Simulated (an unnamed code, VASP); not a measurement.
# Te2Pd in two plane-wave programs, part 2 of 2

Wanted: the spread between two codes on one cell, functional and k mesh. The cell is taken from a series of runs on this material, whose earlier steps may have relaxed, scaled, displaced or heated it; both programs get it as it stands.

VASP 6.6.1 and the unnamed code.

So far: Set-up; the unnamed code: zone-centre phonons, PBEsol.

## Step 3: VASP: zone-centre phonons, PBEsol

Level of this step: PBEsol; plane waves and PAW (Pd, Te) (VASP).

The same cell, functional, mesh and smearing now go to VASP, with its own data sets.

Lines of VASP's logs that name or quote its potential files are left out.

INCAR reads:

```
SYSTEM = Te2Pd
PREC = Accurate
ENCUT = 500
EDIFF = 1E-08
NELM = 120
ISMEAR = 0
SIGMA = 0.02
LREAL = .FALSE.
ALGO = Normal
GGA = PS
NBANDS = 17
LASPH = .TRUE.
LORBIT = 11
LWAVE = .FALSE.
LCHARG = .FALSE.
ISIF = 2
IBRION = 8
GGA_COMPAT = .FALSE.
EFERMI = MIDGAP
NELMDL = -8
KPAR = 2
```

POSCAR reads:

```
Te2Pd
1.0
    3.9643641270      0.0000000000      0.0000000000
   -1.9821820635      3.6049020459      0.0000000000
    0.0000000000      0.0000000000     30.4240000000
Pd Te
1 2
Direct
    0.0000000000      0.0000000000      0.3286878780
    0.3285294402      0.6570588804      0.3717759952
    0.6714705598      0.3429411196      0.2855997608
```

KPOINTS reads:

```
Automatic mesh
0
Gamma
12 12 1
0 0 0
```

The projector-augmented-wave data sets are Pd and Te (PBE family, release 64).

The run is started by

```
$ mpirun -np 2 vasp_std
```

Numbers of over 12 decimals in the logs are rounded to 6 here.

Log:

```text
[banner, memory and clock lines left out]
running    2 mpi-ranks, on    1 nodes
 distrk:  each k-point on    1 cores,    2 groups
 distr:  one band on    1 cores,    1 groups

 POSCAR found type information on POSCAR PdTe
 POSCAR found :  2 types and       3 ions
|                                                                             |
|               ----> ADVICE to this user running VASP <----                  |
|                                                                             |
|     You enforced a specific xc type in the INCAR file but a different       |
|     [... a line on the potential file left out ...]
|     I HOPE YOU KNOW WHAT YOU ARE DOING!                                     |
|                                                                             |

 LDA part: xc-table for (Slater+PW92), standard interpolation
 POSCAR, INCAR and KPOINTS ok, starting setup
 FFT: planning ... GRIDC
 FFT: planning ... GRID_SOFT
 FFT: planning ... GRID
 WAVECAR not read
 entering main loop
       N       E                     dE             d eps       ncg     rms          rms(c)
DAV:   1     0.158232865944E+03    0.15823E+03   -0.61861E+03  1462   0.844E+02
DAV:   2     0.145553442784E+01   -0.15678E+03   -0.14873E+03  2315   0.153E+02
DAV:   3    -0.137503714091E+02   -0.15206E+02   -0.15063E+02  1741   0.589E+01
DAV:   4    -0.140570395054E+02   -0.30667E+00   -0.30644E+00  2321   0.976E+00
DAV:   5    -0.140601809154E+02   -0.31414E-02   -0.31413E-02  2303   0.972E-01
DAV:   6    -0.140602492904E+02   -0.68375E-04   -0.68375E-04  2339   0.944E-02
DAV:   7    -0.140602513935E+02   -0.21031E-05   -0.21031E-05  2396   0.154E-02
DAV:   8    -0.140602514667E+02   -0.73241E-07   -0.73121E-07  2271   0.205E-03    0.106E+01
DAV:   9    -0.138388567934E+02    0.22139E+00   -0.32657E+00  1484   0.176E+01    0.699E+00
DAV:  10    -0.136996089686E+02    0.13925E+00   -0.16567E+00  1698   0.140E+01    0.333E+00
DAV:  11    -0.136008828997E+02    0.98726E-01   -0.24929E-01  1926   0.527E+00    0.720E-01
DAV:  12    -0.135972488008E+02    0.36341E-02   -0.33474E-02  2014   0.143E+00    0.261E-01
DAV:  13    -0.135972560192E+02   -0.72184E-05   -0.19296E-03  1946   0.303E-01    0.161E-01
DAV:  14    -0.135972416173E+02    0.14402E-04   -0.31138E-04  1943   0.126E-01    0.102E-01
[...]
DAV:  25    -0.135975221170E+02   -0.11082E-05   -0.17350E-08  1561   0.941E-04    0.473E-04
DAV:  26    -0.135975226139E+02   -0.49695E-06   -0.44749E-09  1592   0.267E-04    0.354E-04
DAV:  27    -0.135975230972E+02   -0.48324E-06   -0.75780E-09  1484   0.500E-04    0.133E-04
DAV:  28    -0.135975232403E+02   -0.14317E-06   -0.39829E-10  1555   0.106E-04    0.260E-04
DAV:  29    -0.135975233524E+02   -0.11204E-06   -0.48603E-10  1331   0.147E-04    0.957E-05
DAV:  30    -0.135975233734E+02   -0.21042E-07    0.55098E-10  1533   0.475E-05    0.310E-05
DAV:  31    -0.135975233862E+02   -0.12768E-07    0.51435E-10  1233   0.784E-05    0.120E-05
DAV:  32    -0.135975233884E+02   -0.22649E-08    0.60602E-10  1477   0.159E-05
   1 F= -.13597523E+02 E0= -.13597523E+02  d E =-.804134E-17
 Linear response reoptimize wavefunctions to high precision
DAV:   1    -0.135975233887E+02   -0.21191E-09    0.62222E-10  1432   0.685E-06
DAV:   2    -0.135975233887E+02   -0.40018E-10    0.62733E-10  1354   0.228E-06
 Linear response DOF=           6
 Linear response progress:
  Degree of freedom:   1/  6
       N       E                     dE             d eps       ncg     rms          rms(c)
RMM:   1    -0.256926899758E+00   -0.25693E+00   -0.25565E-01  2641   0.341E+00
RMM:   2    -0.253897865034E+00    0.30290E-02   -0.65157E-03  2249   0.510E-01    0.176E-01
RMM:   3    -0.254009723901E+00   -0.11186E-03   -0.24904E-04  2196   0.109E-01    0.107E-01
RMM:   4    -0.254581146038E+00   -0.57142E-03   -0.50339E-04  2283   0.128E-01    0.195E-02
RMM:   5    -0.254491585252E+00    0.89561E-04   -0.18195E-05  2294   0.287E-02    0.102E-02
RMM:   6    -0.254439703595E+00    0.51882E-04   -0.10551E-05  2377   0.178E-02    0.184E-03
RMM:   7    -0.254441286750E+00   -0.15832E-05   -0.80586E-07  2496   0.555E-03    0.139E-03
RMM:   8    -0.254436236369E+00    0.50504E-05   -0.65273E-08  2535   0.147E-03    0.105E-03
RMM:   9    -0.254424169197E+00    0.12067E-04   -0.84716E-08  2498   0.170E-03    0.207E-04
RMM:  10    -0.254424815844E+00   -0.64665E-06   -0.32616E-09  2566   0.408E-04    0.952E-05
RMM:  11    -0.254425719170E+00   -0.90333E-06    0.50128E-10  2561   0.146E-04    0.133E-05
RMM:  12    -0.254425863876E+00   -0.14471E-06   -0.89871E-09  2638   0.496E-05    0.850E-06
RMM:  13    -0.254425872148E+00   -0.82723E-08   -0.17210E-08  2548   0.183E-05    0.528E-06
 first order change of Fermi-energy   0.39857E-03
 force on displaced ion       1 direction 1 :  -9.713   0.000   0.000
 Linear response progress:
  Degree of freedom:   2/  6
       N       E                     dE             d eps       ncg     rms          rms(c)
RMM:   1    -0.257301393267E+00   -0.25730E+00   -0.25528E-01  2654   0.341E+00
RMM:   2    -0.254087144807E+00    0.32142E-02   -0.65860E-03  2233   0.510E-01    0.177E-01
RMM:   3    -0.254191648127E+00   -0.10450E-03   -0.24027E-04  2199   0.107E-01    0.108E-01
RMM:   4    -0.254742063772E+00   -0.55042E-03   -0.46756E-04  2298   0.124E-01    0.191E-02
[...]
first order change of Fermi-energy   0.30114E-02
 force on displaced ion       1 direction 2 :  -0.000  -9.120   0.554
 Linear response progress:
  Degree of freedom:   3/  6
       N       E                     dE             d eps       ncg     rms          rms(c)
RMM:   1    -0.278014190409E+00   -0.27801E+00   -0.25825E-01  2730   0.342E+00
RMM:   2    -0.274957149854E+00    0.30570E-02   -0.68628E-03  2279   0.543E-01    0.181E-01
RMM:   3    -0.274964444002E+00   -0.72941E-05   -0.34448E-04  2340   0.134E-01    0.106E-01
RMM:   4    -0.275433326905E+00   -0.46888E-03   -0.70425E-04  2484   0.150E-01    0.270E-02
RMM:   5    -0.275397383395E+00    0.35944E-04   -0.33751E-05  2509   0.310E-02    0.155E-02
RMM:   6    -0.275334033489E+00    0.63350E-04   -0.15101E-05  2458   0.214E-02    0.501E-03
RMM:   7    -0.275319292477E+00    0.14741E-04   -0.72662E-07  2516   0.573E-03    0.146E-03
RMM:   8    -0.275300287134E+00    0.19005E-04   -0.12951E-07  2604   0.184E-03    0.508E-04
RMM:   9    -0.275300691748E+00   -0.40461E-06   -0.47675E-09  2645   0.464E-04    0.380E-04
RMM:  10    -0.275301391999E+00   -0.70025E-06    0.15908E-10  2642   0.207E-04    0.167E-04
RMM:  11    -0.275301784646E+00   -0.39265E-06    0.72782E-09  2658   0.227E-04    0.350E-05
RMM:  12    -0.275301771305E+00    0.13341E-07    0.35083E-08  2695   0.740E-05    0.142E-05
RMM:  13    -0.275301791276E+00   -0.19971E-07   -0.18701E-09  2668   0.566E-05    0.772E-06
RMM:  14    -0.275301813323E+00   -0.22047E-07   -0.16898E-08  2725   0.321E-05    0.697E-06
RMM:  15    -0.275301774254E+00    0.39069E-07   -0.11474E-08  2759   0.352E-05    0.329E-06
RMM:  16    -0.275301759981E+00    0.14273E-07    0.35734E-09  2725   0.207E-05    0.302E-06
RMM:  17    -0.275301779919E+00   -0.19938E-07   -0.38540E-09  2607   0.111E-05    0.798E-07
RMM:  18    -0.275301784658E+00   -0.47396E-08   -0.53630E-09  2414   0.869E-06    0.951E-07
 first order change of Fermi-energy   0.81753E-04
 force on displaced ion       1 direction 3 :  -0.000   0.554 -10.453
 Linear response progress:
  Degree of freedom:   4/  6
       N       E                     dE             d eps       ncg     rms          rms(c)
RMM:   1    -0.425261106895E-01   -0.42526E-01    0.35261E-02  6078   0.104E+00
RMM:   2    -0.420411415032E-01    0.48497E-03   -0.20721E-03  4114   0.238E-01    0.722E-02
RMM:   3    -0.420029897891E-01    0.38152E-04   -0.10160E-04  4107   0.592E-02    0.474E-02
RMM:   4    -0.419601697458E-01    0.42820E-04   -0.16922E-05  4319   0.246E-02    0.134E-02
RMM:   5    -0.419520884700E-01    0.80813E-05   -0.12660E-06  4438   0.724E-03    0.378E-03
RMM:   6    -0.419485993646E-01    0.34891E-05   -0.25431E-07  4520   0.255E-03    0.104E-03
RMM:   7    -0.419483222506E-01    0.27711E-06    0.28233E-08  4534   0.928E-04    0.642E-04
RMM:   8    -0.419481229754E-01    0.19928E-06   -0.20581E-08  4507   0.386E-04    0.235E-04
RMM:   9    -0.419480415875E-01    0.81388E-07   -0.10370E-08  4529   0.171E-04    0.327E-05
RMM:  10    -0.419480323534E-01    0.92341E-08   -0.11235E-08  4597   0.536E-05    0.162E-05
 first order change of Fermi-energy  -0.34591E-03
 force on displaced ion       2 direction 1 :  -5.828  -0.001  -0.001
 Linear response progress:
  Degree of freedom:   5/  6
       N       E                     dE             d eps       ncg     rms          rms(c)
RMM:   1    -0.435102098964E-01   -0.43510E-01    0.36874E-02  3563   0.105E+00
RMM:   2    -0.429601201904E-01    0.55009E-03   -0.20456E-03  2431   0.243E-01    0.738E-02
RMM:   3    -0.429195741856E-01    0.40546E-04   -0.10816E-04  2405   0.619E-02    0.487E-02
RMM:   4    -0.428807965904E-01    0.38778E-04   -0.22300E-05  2515   0.288E-02    0.166E-02
RMM:   5    -0.428743417974E-01    0.64548E-05   -0.12466E-05  2562   0.224E-02    0.921E-03
RMM:   6    -0.428708489438E-01    0.34929E-05   -0.38333E-06  2596   0.117E-02    0.311E-03
RMM:   7    -0.428681257390E-01    0.27232E-05   -0.16891E-07  2625   0.196E-03    0.750E-04
RMM:   8    -0.428677806835E-01    0.34506E-06   -0.18218E-08  2664   0.498E-04    0.421E-04
RMM:   9    -0.428676839796E-01    0.96704E-07   -0.37082E-09  2646   0.203E-04    0.261E-04
RMM:  10    -0.428675080605E-01    0.17592E-06   -0.11517E-08  2618   0.182E-04    0.262E-05
RMM:  11    -0.428675171753E-01   -0.91148E-08   -0.77734E-09  2690   0.423E-05    0.147E-05
 first order change of Fermi-energy  -0.38474E+00
 force on displaced ion       2 direction 2 :   0.000  -5.403   0.200
 Linear response progress:
  Degree of freedom:   6/  6
       N       E                     dE             d eps       ncg     rms          rms(c)
RMM:   1    -0.736863827879E-01   -0.73686E-01    0.33323E-02  3387   0.101E+00
RMM:   2    -0.729775934765E-01    0.70879E-03   -0.16286E-03  2408   0.225E-01    0.140E-01
RMM:   3    -0.728644972872E-01    0.11310E-03   -0.11585E-04  2487   0.629E-02    0.918E-02
RMM:   4    -0.727921245737E-01    0.72373E-04   -0.77203E-05  2601   0.483E-02    0.291E-02
RMM:   5    -0.727644815088E-01    0.27643E-04   -0.44034E-05  2584   0.410E-02    0.140E-02
RMM:   6    -0.727760234404E-01   -0.11542E-04   -0.65341E-06  2615   0.164E-02    0.734E-03
RMM:   7    -0.727825735807E-01   -0.65501E-05   -0.54187E-07  2625   0.350E-03    0.134E-03
RMM:   8    -0.727824727708E-01    0.10081E-06   -0.89079E-08  2634   0.129E-03    0.820E-04
RMM:   9    -0.727826148114E-01   -0.14204E-06   -0.42938E-08  2633   0.102E-03    0.570E-04
RMM:  10    -0.727841157141E-01   -0.15009E-05   -0.93234E-09  2612   0.405E-04    0.289E-04
RMM:  11    -0.727859324138E-01   -0.18167E-05    0.42333E-09  2579   0.294E-04    0.139E-04
RMM:  12    -0.727880637031E-01   -0.21313E-05    0.26708E-08  2675   0.379E-04    0.169E-04
RMM:  13    -0.727882996739E-01   -0.23597E-06    0.13420E-07  2724   0.167E-04    0.641E-05
RMM:  14    -0.727886544203E-01   -0.35475E-06    0.57880E-10  2730   0.940E-05    0.274E-05
RMM:  15    -0.727886854903E-01   -0.31070E-07   -0.97798E-08  2785   0.919E-05    0.277E-05
RMM:  16    -0.727886966697E-01   -0.11179E-07   -0.27547E-08  2753   0.320E-05    0.207E-05
RMM:  17    -0.727887229102E-01   -0.26240E-07   -0.60574E-10  2775   0.326E-05    0.379E-06
RMM:  18    -0.727887357277E-01   -0.12818E-07   -0.21772E-08  2643   0.189E-05    0.639E-06
RMM:  19    -0.727887430229E-01   -0.72952E-08   -0.20036E-08  2521   0.133E-05    0.255E-06
 first order change of Fermi-energy   0.91744E-01
 force on displaced ion       2 direction 3 :   0.000   0.196  -7.094
 Linear response finished
```

Parts of OUTCAR (step 3):

```text
ion  position               nearest neighbor table
   1  0.000  0.000  0.329-   3 2.68   2 2.68   3 2.68   2 2.68   3 2.71   2 2.71
   2  0.329  0.657  0.372-   1 2.68   1 2.68   1 2.71   3 3.48   3 3.48   3 3.60
   3  0.671  0.343  0.286-   1 2.68   1 2.68   1 2.71   2 3.48   2 3.48   2 3.60

  LATTYP: Found a base centered orthorhombic cell.
 ALAT       =     3.9643641270
 B/A-ratio  =     1.8186533479
 C/A-ratio  =     7.6743707251

 Subroutine GETGRP returns: Found  4 space group operations
 (whereof  2 operations were pure point group operations)

The static configuration has the point symmetry C_1h.
 The point group associated with its full space group is C_2h.

 Found     43 irreducible k-points:

   k-points           NKPTS =     43   k-points in BZ     NKDIM =     43   number of bands    NBANDS=     17

   dimension x,y,z NGX =    30 NGY =   30 NGZ =  224
   dimension x,y,z NGXF=    60 NGYF=   60 NGZF=  448

   ENCUT  =  500.0 eV  36.75 Ry    6.06 a.u.   7.23  7.50 55.47*2*pi/ulx,y,z

   NELECT =      22.0000    total number of electrons

 k-points in reciprocal lattice and weights: Automatic mesh
   0.00000000  0.00000000  0.00000000       0.007
   0.08333333  0.00000000  0.00000000       0.028
   0.16666667  0.00000000  0.00000000       0.028
   0.25000000  0.00000000  0.00000000       0.028
   0.33333333  0.00000000  0.00000000       0.028
   0.41666667  0.00000000  0.00000000       0.028
   0.50000000  0.00000000  0.00000000       0.014
   0.00000000  0.08333333  0.00000000       0.014
   0.08333333  0.08333333  0.00000000       0.028
[...]
0.16666667  0.41666667  0.00000000       0.014
   0.00000000  0.50000000  0.00000000       0.007

 average (electrostatic) potential at core
       1 -83.8989       2 -97.0245       3 -97.0245

  Total       -0.6499548     -2.1836830     -0.0090307      0.0000000      0.0010472      0.0000000
  in kB       -2.3950269     -8.0466824     -0.0332774      0.0000000      0.0038589      0.0000000
  external PRESSURE =      -3.4916622 kB  Pullay stress =       0.0000000 kB

  energy-cutoff  :      500.00
  volume of cell :      434.79
      direct lattice vectors                 reciprocal lattice vectors
     3.964364127  0.000000000  0.000000000     0.252247263  0.138700024  0.000000000
    -1.982182064  3.604902046  0.000000000     0.000000000  0.277400048  0.000000000
     0.000000000  0.000000000 30.424000000     0.000000000  0.000000000  0.032868788

 POSITION                                       TOTAL-FORCE (eV/Angst)
 -----------------------------------------------------------------------------------
      0.00000      0.00000     10.00000         0.000000      0.000000      0.000000
      0.00000      2.36863     11.31091        -0.000000      0.000584     -0.000682
      1.98218      1.23627      8.68909         0.000000     -0.000584      0.000682
 -----------------------------------------------------------------------------------
    total drift:                               -0.000000     -0.000002     -0.000077

 Eigenvectors and eigenvalues of the dynamical matrix
 ----------------------------------------------------

   1 f  =    5.888288 THz    36.997208 2PiTHz  196.412161 cm-1    24.351993 meV
             X         Y         Z           dx          dy          dz
      0.000000  0.000000 10.000000     0.000000    0.285518   -0.790006
      0.000000  2.368633 11.310913    -0.000000   -0.130502    0.360769
      1.982182  1.236269  8.689087    -0.000000   -0.130502    0.360769

   2 f  =    5.621016 THz    35.317885 2PiTHz  187.496913 cm-1    23.246644 meV
             X         Y         Z           dx          dy          dz
      0.000000  0.000000 10.000000     0.840234    0.000000    0.000000
      0.000000  2.368633 11.310913    -0.383410   -0.000000   -0.000000
      1.982182  1.236269  8.689087    -0.383410   -0.000000   -0.000000

   3 f  =    5.389204 THz    33.861370 2PiTHz  179.764512 cm-1    22.287949 meV
             X         Y         Z           dx          dy          dz
      0.000000  0.000000 10.000000    -0.000000    0.789832    0.285497
      0.000000  2.368633 11.310913     0.000000   -0.360959   -0.130525
      1.982182  1.236269  8.689087     0.000000   -0.360959   -0.130525

   4 f  =    4.143559 THz    26.034749 2PiTHz  138.214251 cm-1    17.136375 meV
             X         Y         Z           dx          dy          dz
      0.000000  0.000000 10.000000     0.000000   -0.000000   -0.000000
      0.000000  2.368633 11.310913    -0.000000    0.031162   -0.706420
      1.982182  1.236269  8.689087     0.000000   -0.031162    0.706420

   5 f  =    3.610698 THz    22.686683 2PiTHz  120.439911 cm-1    14.932639 meV
             X         Y         Z           dx          dy          dz
      0.000000  0.000000 10.000000     0.000000   -0.000000    0.000000
      0.000000  2.368633 11.310913    -0.707107   -0.000000   -0.000000
      1.982182  1.236269  8.689087     0.707107    0.000000   -0.000000

   6 f  =    3.455243 THz    21.709932 2PiTHz  115.254500 cm-1    14.289730 meV
             X         Y         Z           dx          dy          dz
      0.000000  0.000000 10.000000     0.000000   -0.000000    0.000000
      0.000000  2.368633 11.310913     0.000000   -0.706420   -0.031162
      1.982182  1.236269  8.689087    -0.000000    0.706420    0.031162

   7 f/i=    0.000609 THz     0.003829 2PiTHz    0.020325 cm-1     0.002520 meV
             X         Y         Z           dx          dy          dz
      0.000000  0.000000 10.000000    -0.000000    0.210855   -0.499915
      0.000000  2.368633 11.310913    -0.000000    0.230886   -0.547270
      1.982182  1.236269  8.689087    -0.000000    0.230886   -0.547270

   8 f/i=    0.001725 THz     0.010839 2PiTHz    0.057541 cm-1     0.007134 meV
             X         Y         Z           dx          dy          dz
      0.000000  0.000000 10.000000     0.542224   -0.000000   -0.000000
      0.000000  2.368633 11.310913     0.594135   -0.000000   -0.000000
      1.982182  1.236269  8.689087     0.594135   -0.000000   -0.000000

   9 f/i=    0.002316 THz     0.014550 2PiTHz    0.077244 cm-1     0.009577 meV
             X         Y         Z           dx          dy          dz
      0.000000  0.000000 10.000000     0.000000    0.500184    0.210873
      0.000000  2.368633 11.310913     0.000000    0.547147    0.230878
      1.982182  1.236269  8.689087     0.000000    0.547147    0.230878

 ELASTIC MODULI CONTR FROM IONIC RELAXATION (kBar)
 Direction    XX          YY          ZZ          XY          YZ          ZX
 --------------------------------------------------------------------------------
 XX        -112.0531    -63.0756    -98.2958      0.0000     49.1168     -0.0000
 YY         -63.0756    -98.0474    -96.6835     -0.0000    -35.2924      0.0000
 ZZ         -98.2958    -96.6835   -113.5691     -0.0000      1.4707      0.0000
 XY           0.0000     -0.0000     -0.0000    -33.7471     -0.0000     51.9287
 YZ          49.1168    -35.2924      1.4707     -0.0000    -84.8720      0.0000
 ZX          -0.0000      0.0000      0.0000     51.9287      0.0000    -79.9059
 --------------------------------------------------------------------------------
```

## Step 4: Differences

Known differences besides the potentials themselves: the unnamed code cuts the interaction across the vacuum, VASP repeats the sheet without a dipole correction; the data sets hold 50 valence electrons in the unnamed code (on its PAW soft_1 files) and 22 in VASP; the cutoff is 420 eV in the unnamed code and 500 eV in VASP; the unnamed code makes its cores anew for this functional, VASP keeps those of its PBE data sets. Total energies have different zeros and are not compared.

Both answers:

```
             quantity  unnamed  VASP  difference
optical mode 1 (cm⁻¹)   115.4  115.3     +0.16 %
optical mode 2 (cm⁻¹)   120.6  120.4     +0.10 %
optical mode 3 (cm⁻¹)   138.0  138.2     -0.16 %
optical mode 4 (cm⁻¹)   179.9  179.8     +0.10 %
optical mode 5 (cm⁻¹)   187.7  187.5     +0.12 %
optical mode 6 (cm⁻¹)   196.5  196.4     +0.05 %
```

Modes are paired by rising frequency, not by their patterns, so a pair may set unlike modes beside each other; they are those without the splitting of longitudinal modes. Where the cell holds vacuum, a pressure given here is an average over it and none of the material.

## Step 5: Outcome

```yaml
r_m_s_difference_of_the_optical_zone_centre_modes_each_program_s_sorted_by_frequency_zone_centre_phonons_pbesol: 0.18 cm⁻¹
```

The r.m.s. difference of the optical zone-centre modes, each program's sorted by frequency is 0.18 cm⁻¹ (zone-centre phonons, PBEsol). The data sets hold unlike numbers of valence electrons (50 in the unnamed code and 22 in VASP), so part of the differences may come from the potentials. How closely two codes agree says nothing of how well the functional describes the real material.

[Lines on the potential files, build, host, timing and source positions are cut from VASP's logs without a mark.]

[Logs are printed without paths, hosts, clocks, repeated set-up lines and the standing remarks that a program may print on its own settings, such as how far it seeks lower states.]

[Hosts, paths, dates, database ids (printed as entryN), source tags and the programs' standing remarks are cut or masked in the printed files.]

[VASP runs that did not converge can be left out without a line of their own.]
